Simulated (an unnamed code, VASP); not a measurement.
# Cross-check of HfS2 between VASP and the unnamed code, part 3 of 3

Wanted: the spread between two codes on one cell, functional and k mesh. Of the first pair: The structure shown is the start of the unnamed-code relaxation below; VASP solves that cell, so the two are compared at the walk's first step.

VASP 6.6.1 and the unnamed code.

So far. Step 7 (VASP: single point, PBE with D3(BJ), relaxed cell, pair …): The run ends at a pressure of -0.23 GPa, with forces up to 0.066 eV/Å.

**10. VASP: single point, PBE with D3(BJ), relaxed cell, pair 3**

Level of this step: PBE with D3(BJ); plane waves and PAW (Hf_pv, S) (VASP).

The same cell, functional and mesh now go to VASP, with its own data sets.

INCAR reads:

```
SYSTEM = HfS2
PREC = Accurate
ENCUT = 400
EDIFF = 1E-06
NELM = 120
ISMEAR = 0
SIGMA = 0.01
LREAL = .FALSE.
ALGO = Normal
GGA = PE
IVDW = 12
NBANDS = 84
LASPH = .TRUE.
LORBIT = 11
LWAVE = .FALSE.
LCHARG = .FALSE.
ISIF = 2
LDIPOL = .TRUE.
IDIPOL = 3
DIPOL = 0.5 0.5 0.273
LVHAR = .TRUE.
GGA_COMPAT = .FALSE.
EFERMI = MIDGAP
NELMDL = -8
KPAR = 4
```

POSCAR reads:

```
HfS2
1.0
    3.6082489890      0.0000000000      0.0000000000
   -1.8041244945      3.1248352876      0.0000000000
    0.0000000000      0.0000000000     88.1000878000
Hf S
6 12
Direct
    0.0000000000      0.0000000000      0.1094641427
    0.0000000000      0.0000000000      0.1750590823
    0.0000000000      0.0000000000      0.2405359280
    0.0000000000      0.0000000000      0.3060015523
    0.0000000000      0.0000000000      0.3714783980
    0.0000000000      0.0000000000      0.4370733376
    0.3333333333      0.6666666667      0.1259930495
    0.6666666667      0.3333333333      0.0928977729
    0.3333333333      0.6666666667      0.1915789427
    0.6666666667      0.3333333333      0.1585377664
    0.3333333333      0.6666666667      0.2570551473
    0.6666666667      0.3333333333      0.2240165842
    0.3333333333      0.6666666667      0.3225208961
    0.6666666667      0.3333333333      0.2894823330
    0.3333333333      0.6666666667      0.3879997139
    0.6666666667      0.3333333333      0.3549585376
    0.3333333333      0.6666666667      0.4536397074
    0.6666666667      0.3333333333      0.4205444308
```

KPOINTS reads:

```
Automatic mesh
0
Gamma
9 9 1
0 0 0
```

Potentials, in the order of the species: Hf_pv and S (PBE family, release 64).

Started as:

```sh
$ mpirun -np 4 vasp_std
```

Numbers of over 12 decimals in the logs are rounded to 6 here.

Output:

```text
[... set-up lines as in an earlier step ...]
 entering main loop
       N       E                     dE             d eps       ncg     rms          rms(c)
DAV:   1     0.835490949523E+03    0.83549E+03   -0.52581E+04  2496   0.102E+03
DAV:   2    -0.432859011389E+02   -0.87878E+03   -0.85696E+03  2652   0.257E+02
DAV:   3    -0.144362916274E+03   -0.10108E+03   -0.99944E+02  2352   0.789E+01
DAV:   4    -0.147794184982E+03   -0.34313E+01   -0.34071E+01  2504   0.165E+01
[...]
DAV:  29    -0.137235190556E+03   -0.27942E-05   -0.24052E-08  1072   0.332E-04    0.656E-04
DAV:  30    -0.137235193507E+03   -0.29514E-05   -0.44890E-08  1144   0.324E-04    0.609E-04
DAV:  31    -0.137235194118E+03   -0.61081E-06   -0.82814E-09  1016   0.175E-04
   1 F= -.14300526E+03 E0= -.14300526E+03  d E =0.000000E+00
```

OUTCAR, selected parts (step 10):

```text
 Edisp (eV)   -5.77006

  Total      -1.52438    -1.52438    -1.26326     0.00000    -0.00000     0.00000
  in kB      -2.45870    -2.45870    -2.03753     0.00000    -0.00000     0.00000
  external pressure =       -2.32 kB  Pullay stress =        0.00 kB

 POSITION                                       TOTAL-FORCE (eV/Angst)
 -----------------------------------------------------------------------------------
      0.00000      0.00000      9.64380        -0.000000     -0.000000     -0.000974
      0.00000      0.00000     15.42272        -0.000000     -0.000000      0.000047
      0.00000      0.00000     21.19124        -0.000000      0.000000     -0.000042
      0.00000      0.00000     26.95876        -0.000000     -0.000000      0.000042
      0.00000      0.00000     32.72728        -0.000000     -0.000000     -0.000047
      0.00000      0.00000     38.50620        -0.000000     -0.000000      0.000974
     -0.00000      2.08322     11.10000        -0.000000     -0.000000     -0.065213
      1.80412      1.04161      8.18430        -0.000000      0.000000      0.064793
     -0.00000      2.08322     16.87812         0.000000      0.000000     -0.065106
      1.80412      1.04161     13.96719         0.000000     -0.000000      0.065487
     -0.00000      2.08322     22.64658        -0.000000      0.000000     -0.065365
      1.80412      1.04161     19.73588        -0.000000      0.000000      0.065157
     -0.00000      2.08322     28.41412        -0.000000      0.000000     -0.065157
      1.80412      1.04161     25.50342         0.000000     -0.000000      0.065365
[...]
-----------------------------------------------------------------------------------
    total drift:                               -0.000000      0.000000     -0.000924

  FREE ENERGIE OF THE ION-ELECTRON SYSTEM (eV)
  ---------------------------------------------------
  free  energy   TOTEN  =      -143.0052569394 eV

  energy  without entropy=     -143.0052569394  energy(sigma->0) =     -143.00525694

[... 1 part as in an earlier step ...]

[... 2 further parts left out ...]
[key lines of the parts left out:]
E-fermi :  -1.8671
```

The run ends at a pressure of -0.23 GPa, with forces up to 0.065 eV/Å.

**11. Comparison**

What differs besides the data sets and the points named for the pairs above, as far as they apply: fixed occupations in the unnamed code, narrow Gaussian smearing in VASP; the data sets hold 228 valence electrons in the unnamed code (on its PAW soft_1 files) and 132 in VASP; the cutoff is 420 eV in the unnamed code and 400 eV in VASP. Total energies have different zeros and are not compared.

The two programs side by side:

```
              quantity  unnamed  VASP  difference
gap on the k mesh (eV)   1.008  1.029      -0.021
```

Forces on 7 of the 18 atoms, those with the largest forces and the largest differences (eV/Å; atoms numbered as in POSCAR):

```
atom      unnamed x, y, z          VASP x, y, z
  S7  0.000, 0.000, 0.000  0.000, 0.000, -0.065
 S10  0.000, 0.000, 0.000   0.000, 0.000, 0.065
 S11  0.000, 0.000, 0.000  0.000, 0.000, -0.065
 S12  0.000, 0.000, 0.000   0.000, 0.000, 0.065
 S14  0.000, 0.000, 0.000   0.000, 0.000, 0.065
 S15  0.000, 0.000, 0.000  0.000, 0.000, -0.065
 S18  0.000, 0.000, 0.000   0.000, 0.000, 0.065
```

The forces differ by 31 meV/Å r.m.s., where the r.m.s. force is 0.000 eV/Å in the unnamed code and 0.031 eV/Å in VASP: the atoms lie near their places of rest in the unnamed code, so a percentage would say little (all taken over all components). A gap on the mesh is an upper bound, since the band edges may lie between its points; neither run holds spin-orbit coupling, which can move the band edges of a compound of Hf. Where the cell holds vacuum, a pressure given here is an average over it and none of the material.

**12. Results**

| Item | Value |
| --- | --- |
| r.m.s. force difference (single point, PBE with D3(BJ), start cell, pair 1) | 31 meV/Å |
| r.m.s. force difference (single point, PBE with D3(BJ), relaxed cell, pair 2) | 31 meV/Å |
| r.m.s. force difference (single point, PBE with D3(BJ), relaxed cell, pair 3) | 31 meV/Å |

**Reading.** The r.m.s. force difference is 31 meV/Å (single point, PBE with D3(BJ), relaxed cell, pair 2), beyond the 12 meV/Å picked in this series as the mark of a large difference. The data sets hold unlike numbers of valence electrons (228 in the unnamed code and 132 in VASP), so part of the differences may come from the potentials. For single point, PBE with D3(BJ), start cell, pair 1, no further run moves any of the tabulated differences by more than a quarter of its size. What causes the difference of the single point, PBE with D3(BJ), relaxed cell, pair 2 pair stays open here. What causes the difference of the single point, PBE with D3(BJ), relaxed cell, pair 3 pair stays open here. How closely two codes agree says nothing of how well the functional describes the real material.

[Lines on the potential files, build, host, timing and source positions are cut from VASP's logs without a mark.]

[Logs are printed without paths, hosts, clocks, repeated set-up lines and the standing remarks that a program may print on its own settings, such as how far it seeks lower states.]

[Hosts, paths, dates, database ids (printed as entryN), source tags and the programs' standing remarks are cut or masked in the printed files.]

[VASP runs that did not converge can be left out without a line of their own.]
